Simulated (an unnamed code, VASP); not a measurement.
# Cross-check of SnTeSe between VASP and the unnamed code, part 2 of 2

One calculation is typed for both programs; each brings its own data sets. How far apart do they land? The cell is taken from a series of runs on this material, whose earlier steps may have relaxed, scaled, displaced or heated it; both programs get it as it stands.

VASP 6.6.1 and the unnamed code.

So far: The starting structure; VASP: zone-centre phonons, PBE.

## (3) the unnamed code: zone-centre phonons, PBE

Level of this step: the unnamed code beside VASP: Kohn-Sham DFT, plane waves, PBE (unnamed code).

The unnamed code runs on its PAW soft_1 files.

The same cell, functional, mesh and smearing now go to the unnamed code, which takes its cutoff from its data sets.

The input, input.yaml:

```yaml
crystal:
  lattice:
    - [3.9926122787, 0.0, 0.0]
    - [-1.9963061393, 3.3885495876, 0.0]
    - [0.0, 0.0, 30.0]
  atoms:
    - { symbol: Sn, position: [0.0010424712, 0.0020849425, 0.335450588] }
    - { symbol: Se, position: [0.3348590353, 0.6697180705, 0.387799977] }
    - { symbol: Te, position: [0.6640984935, 0.328196987, 0.2734161016] }
  periodic: [true, true, false]
kpoints:
  mp_grid: { grid: [12, 12, 1] }
hamiltonian:
  xc: pbe
  pseudopotentials: { kind: paw, paw: { folder: soft_1 } }
scf:
  occupations: { method: methfessel_paxton, width: 0.2 }
output:
  eigenvalues: true
phonons:
  method: dfpt
```

The run is started by

```bash
$ dft run input.yaml --threads 8 --pin off --max-ram 16384MiB --backend cpu --events-out ev --progress --plain --runs-dir out
```

Numbers of over 12 decimals in the logs are rounded to 6 here.

What it wrote:

```text
zone centre: on kpoints.mp_grid the ground state, and the responses unless they are solved on pairs of k-points, stand on 43 of the mesh's 144 k-points, reduced under 2 symmetry operations, with k and −k counted as one. Each operation leaves every solved displacement unchanged or reverses it
Engine: dft, x86_64-unknown-linux-gnu
Pseudopotentials: kind: paw
Pseudopotential: Sn, paw, valence charge 14, recommended cutoff 420 eV (normal), soft_1/Sn.paw
Pseudopotential: Se, paw, valence charge 16, recommended cutoff 420 eV (normal), soft_1/Se.paw
Pseudopotential: Te, paw, valence charge 16, recommended cutoff 420 eV (normal), soft_1/Te.paw
Functional definition: PBE
  parameter kappa = 0.804
  parameter beta = 0.066725
  exchange = pbe_x(kappa = kappa, mu = beta*pi^2/3)
  correlation = pbe_c(beta = beta)
Crystal: 3 atoms, lattice volume = 405.875 Å³
Basis set: ecut = 420 eV, 8017 PW (Γ), exchange–correlation on 54×54×432 points (8 copies of the dense FFT grid, shifted against one another)
Bands: 28, of which v1, the nominal top of the filled ones, is band 23 counted from 1 (22 counted from 0)
Symmetry: 2 space group operations
k-points: 43 of 144 (time reversal used)
Non-local potential: Sn, projectors of the file, l = 0: 2, l = 1: 2, l = 2: 2, l = 3: 1
Non-local potential: Se, projectors of the file, l = 0: 2, l = 1: 2, l = 2: 3, l = 3: 1
Non-local potential: Te, projectors of the file, l = 0: 2, l = 1: 2, l = 2: 2, l = 3: 1
PAW form: soft (Blöchl's): semilocal exchange-correlation on the pseudo side does not see the compensation charge
PAW one-centre angular grid: Sn, 590 points (default); XC on 64 Gauss nodes
PAW one-centre angular grid: Se, 590 points (default); XC on 64 Gauss nodes
PAW one-centre angular grid: Te, 590 points (default); XC on 64 Gauss nodes
Initial density: superposition of atomic densities (neutral atoms: chi_scale 0, normalization atom)
Initial wavefunctions: pseudopotential atomic-orbital guess
Functional: x = pbe(κ = 0.804, μ = 0.219515), c = pbe(β = 0.066725)
iter 1 solved again at ethr=1.82e-3 eV; its pass at ethr=3.10e-3 eV (dr2=8.38e-1 eV) is discarded
SCF iter   1: F=—  HF=-18474.131875 eV  |F-HF|=—  |Δ(HF+E_count)|=         —  Δρ=1.10e-2  dr2=8.51e-1  ethr=1.82e-3  ⟨swp⟩=1.2  Hψ=9618  notcnv=0
preconditioner: auto → LDOS  [metal: Δε(μ)=0.054 eV  Ē_g=9.034 eV  σ=0.200 eV  W_gap=0.23  n_scr=44 (ndim 8)  ℏωp=7.4 eV  f_vac=0.752  D(μ)=1.11/eV (n_scr^D=6)  β→1.0]
SCF iter   2: F=—  HF=-18474.020734 eV  |F-HF|=—  |Δ(HF+E_count)|=   1.11e-1  S|Δr|=    0.00e0  Δρ=5.66e-3  dr2=5.14e-1  ethr=1.82e-3  ⟨swp⟩=3.9  Hψ=3001  notcnv=0  defer=9
SCF iter   3: F=—  HF=-18473.954238 eV  |F-HF|=—  |Δ(HF+E_count)|=   6.65e-2  S|Δr|=    0.00e0  Δρ=1.33e-3  dr2=2.28e-2  ethr=1.12e-3  ⟨swp⟩=2.9  Hψ=2307  notcnv=0  defer=10
SCF iter   4: F=—  HF=-18473.950454 eV  |F-HF|=—  |Δ(HF+E_count)|=   3.78e-3  S|Δr|=    0.00e0  Δρ=4.05e-4  dr2=1.83e-3  ethr=4.96e-5  ⟨swp⟩=3.5  Hψ=2610  notcnv=0  defer=10
SCF iter   5: F=—  HF=-18473.950234 eV  |F-HF|=—  |Δ(HF+E_count)|=   2.19e-4  S|Δr|=    0.00e0  Δρ=1.05e-4  dr2=8.39e-5  ethr=3.97e-6  ⟨swp⟩=3.5  Hψ=2284  notcnv=0  defer=10
SCF iter   6: F=—  HF=-18473.950257 eV  |F-HF|=—  |Δ(HF+E_count)|=   2.26e-5  S|Δr|=    0.00e0  Δρ=2.98e-5  dr2=5.39e-6  ethr=1.82e-7  ⟨swp⟩=2.7  Hψ=2359  notcnv=0  defer=10
SCF iter   7: F=—  HF=-18473.950263 eV  |F-HF|=—  |Δ(HF+E_count)|=   5.59e-6  S|Δr|=    0.00e0  Δρ=8.28e-6  dr2=3.52e-7  ethr=1.17e-8  ⟨swp⟩=4.0  Hψ=2726  notcnv=0  defer=10
SCF iter   8: F=—  HF=-18473.950308 eV  |F-HF|=—  |Δ(HF+E_count)|=   4.56e-5  S|Δr|=    0.00e0  Δρ=2.08e-6  dr2=1.73e-8  ethr=7.66e-10  ⟨swp⟩=3.4  Hψ=2166  notcnv=0  defer=10
SCF iter   9: F=—  HF=-18473.950308 eV  |F-HF|=—  |Δ(HF+E_count)|=   6.76e-8  S|Δr|=    0.00e0  Δρ=6.38e-7  dr2=1.22e-9  ethr=3.75e-11  ⟨swp⟩=3.1  Hψ=2419  notcnv=0  defer=10
SCF iter  10: F=—  HF=-18473.950308 eV  |F-HF|=—  |Δ(HF+E_count)|=   2.47e-8  S|Δr|=    0.00e0  Δρ=1.77e-7  dr2=8.69e-11  ethr=2.66e-12  ⟨swp⟩=3.1  Hψ=2506  notcnv=0  defer=10
SCF iter  11: F=—  HF=-18473.950308 eV  |F-HF|=—  |Δ(HF+E_count)|=   4.31e-9  S|Δr|=    0.00e0  Δρ=5.08e-8  dr2=1.22e-11  ethr=1.00e-12  ⟨swp⟩=17.3  Hψ=8931  notcnv=0
SCF iter  12: F=-18473.950308 eV  HF=-18473.950308 eV  |F-HF|=3.64e-11  |Δ(HF+E_count)|=  3.93e-10  S|Δr|=    0.00e0  Δρ=8.21e-9  dr2=1.84e-13  ethr=1.00e-12  ⟨swp⟩=8.3  Hψ=6411  notcnv=0
SCF 1 converged in 12 iterations: F = -18473.950308 eV  dr2 = 1.84e-13
  greatest PAW one-centre occupation: 1.000 electrons in one spin orbital (limit 2), on the Se atom at site 1 (counted from 0), in its partial waves of l = 2
DFPT response loops at Γ: preconditioner auto → none (partly filled bands, converged f_vac=0.756); β = 0.50; Broyden in place of MSR1
SCF converged after 12 iterations
Stability not checked: this state was not tested for a lower state beside it, because cold or Methfessel-Paxton smearing, or corrected tetrahedra, fill the levels in a way that the test cannot read (fill_not_monotonic; see scf.lower_state_search)
Free energy (F): -18473.950308 eV
Harris-Foulkes:  -18473.950308 eV  (|F-HF|=3.64e-11)
Internal energy: -18473.949516 eV  (E = F + TS)
E sigma→0 (E₀):  -18473.950110 eV
Entropy (-TS):   -0.000793 eV (-0.264 meV/atom)
Fermi energy:    -5.133600 eV
--- Per-component energies (eV) ---
  E_band       = -1373.726453
  E_kinetic    = 449.647233
  E_local      = -86881.023919  (includes V_loc(G=0)·N_el)
  E_nonlocal   = -143.370382
  E_hartree    = 43190.851549
  E_xc         = -331.924626
  E_vxc        = -270.595122  (∫ρ·V_xc dr)
  E_paw        = -11172.321932  (= ΣΔE_a)
  E_vpaw       = -910.087381  (= ΣTr[D̂ρ^β])
  E_aug_tail   = 0.000007  (compensation charges beyond the density's cutoff)
  E_ewald      = 36414.192556
  E_smearing   = -0.000793  (= −TS)
  E_closure    = -0.000000  (closes the sum)
  Σ components = -18473.950308   (vs F -18473.950308, Δ=0.00e0)
--- Band table (eV; the first three rows and the last of 43) ---
  k-point 0: bands = [... 19 lower, -6.3658, -6.2723, -5.0907, -4.9439, -4.4432, -2.3613, -1.5803 (-1.5802°), -1.4605, ... 1 higher]
  k-point 1: bands = [... 19 lower, -6.7764, -6.5077, -5.5298, -5.1441, -4.0454, -2.1187, -1.4635 (-1.4635°), -1.4260, ... 1 higher]
  k-point 2: bands = [... 19 lower, -6.8601, -6.8434, -6.4484, -5.2950, -3.8288, -2.1867, -1.0839 (-1.0839°), -0.8639, ... 1 higher]
  k-point 42: bands = [... 19 lower, -8.7964, -8.0410, -6.9172, -6.1654, -4.2068, -1.5667, -0.6730, -0.0821, ... 1 higher]
  ° read free of the cell's end (the report's vacuum.weakly_bound_levels)
--- Phonons (Γ-DFPT): 9 representative perturbations + reference, on 43 of 144 k-points (Σ response iterations 32) ---
  k mesh reduced under 2 symmetry operations, with k and −k counted as one. Each operation leaves every solved displacement unchanged or reverses it
  ASR residual: 1.459e-4 → 0.000e0 eV/Å²; symmetrization residual: 3.149e-5 eV/Å²
  ASR residual per site (eV/Å²): 1.46e-4 3.52e-5 3.06e-5
  Γ frequencies (cm⁻¹): 0.00 0.00 0.00 75.38 80.35 117.13 122.16 130.71 210.85
  non-analytic LO–TO correction: not included (Born effective charges unavailable; polar crystals: no LO–TO splitting at Γ)
```

Wall time 51 s (8 threads of AMD EPYC 7B13 (Zen 3), shared host); peak memory 2.2 GiB.

## (4) Differences

Known differences besides the potentials themselves: the unnamed code cuts the interaction across the vacuum, VASP repeats the sheet without a dipole correction; the data sets hold 46 valence electrons in the unnamed code (on its PAW soft_1 files) and 26 in VASP; the cutoff is 420 eV in the unnamed code and 500 eV in VASP. Total energies have different zeros and are not compared.

Both answers:

```tsv
quantity	unnamed code	VASP	difference
optical mode 1 (cm⁻¹)	75.4	75.6	-0.32 %
optical mode 2 (cm⁻¹)	80.3	80.6	-0.32 %
optical mode 3 (cm⁻¹)	117.1	117.3	-0.13 %
optical mode 4 (cm⁻¹)	122.2	122.6	-0.33 %
optical mode 5 (cm⁻¹)	130.7	131.1	-0.30 %
optical mode 6 (cm⁻¹)	210.8	211.3	-0.19 %
```

Modes are paired by rising frequency, not by their patterns, so a pair may set unlike modes beside each other; they are those without the splitting of longitudinal modes. Where the cell holds vacuum, a pressure given here is an average over it and none of the material.

## (5) Results

| Property | Result |
| --- | --- |
| r.m.s. difference of the optical zone-centre modes, each program's sorted by frequency (zone-centre phonons, PBE) | 0.33 cm⁻¹ |

The r.m.s. difference of the optical zone-centre modes, each program's sorted by frequency is 0.33 cm⁻¹ (zone-centre phonons, PBE). The data sets hold unlike numbers of valence electrons (46 in the unnamed code and 26 in VASP), so part of the differences may come from the potentials. Such differences can come from data sets, numerical settings and the points named under the comparisons, not from the functional's error against experiment.

[Lines on the potential files, build, host, timing and source positions are cut from VASP's logs without a mark.]

[Logs are printed without paths, hosts, clocks, repeated set-up lines and the standing remarks that a program may print on its own settings, such as how far it seeks lower states.]

[Hosts, paths, dates, database ids (printed as entryN), source tags and the programs' standing remarks are cut or masked in the printed files.]

[VASP runs that did not converge can be left out without a line of their own.]
